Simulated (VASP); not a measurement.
Computed with PBE GGA, VASP's PBE PAW potentials (set 64) (plane waves; VASP).

VASP input:

### POSCAR
```
TiCo
1.0
  2.9900000000   0.0000000000   0.0000000000
  0.0000000000   2.9900000000   0.0000000000
  0.0000000000   0.0000000000   2.9900000000
Ti Co
1 1
direct
  0.0401337793   0.0167224080   0.0000000000
  0.5000000000   0.5000000000   0.5000000000
```

**INCAR**
```
LASPH = .TRUE.
IBRION = 2
PREC = Accurate
LREAL = .FALSE.
GGA = PE
LMAXMIX = 4
EDIFFG = -0.01
SIGMA = 0.1   # width (eV)
ALGO = Normal   # blocked Davidson
ISMEAR = 1
LCHARG = .FALSE.
ISIF = 2   # forces and stress, cell fixed
NELM = 100
ENCUT = 400   # plane-wave cut-off (eV)
EDIFF = 1E-6
SYSTEM = TiCo
LWAVE = .FALSE.
NSW = 40   # most ionic steps
```

File KPOINTS:
```
Automatic mesh
0
Gamma
9 9 9
0 0 0
```

POTCAR, in this order: Ti_sv Co (PBE.64 set). Program: vasp_std.

Question: Predict the energy per atom (σ→0), band gap (on the k-mesh).

Answer: 
```json
{
  "energy per atom (σ→0)": "-7.806 eV/atom",
  "band gap (on the k-mesh)": "none (metal, semimetal or under 0.01 eV)"
}
```

OSZICAR:
```
...
DAV:   2    -0.156155674352E+02   -0.83469E-01   -0.84820E-01  5764   0.117E+01    0.704E-01
DAV:   3    -0.156155756760E+02   -0.82408E-05   -0.51244E-02  9432   0.296E+00    0.557E-01
DAV:   4    -0.156135695440E+02    0.20061E-02   -0.77755E-03  8744   0.117E+00    0.193E-01
DAV:   5    -0.156133314691E+02    0.23807E-03   -0.79144E-04  7682   0.549E-01    0.300E-02
DAV:   6    -0.156133347146E+02   -0.32454E-05   -0.10459E-04  6610   0.157E-01    0.127E-02
DAV:   7    -0.156133315801E+02    0.31345E-05   -0.17278E-05 10110   0.906E-02    0.309E-03
DAV:   8    -0.156133320323E+02   -0.45221E-06   -0.44875E-06  5574   0.235E-02
   3 F= -.15613332E+02 E0= -.15611499E+02  d E =-.350896E-01
```

The compound is TiCo in the CsCl type structure. In the starting cell atoms are displaced from their ideal sites. This run relaxes the ions in a fixed cell. Symmetry was kept, so distortions that lower it aren't found. The run is not spin-polarised, so no magnetic state was tried. The electron count is odd and the run is not spin-polarised, which forces a metal.
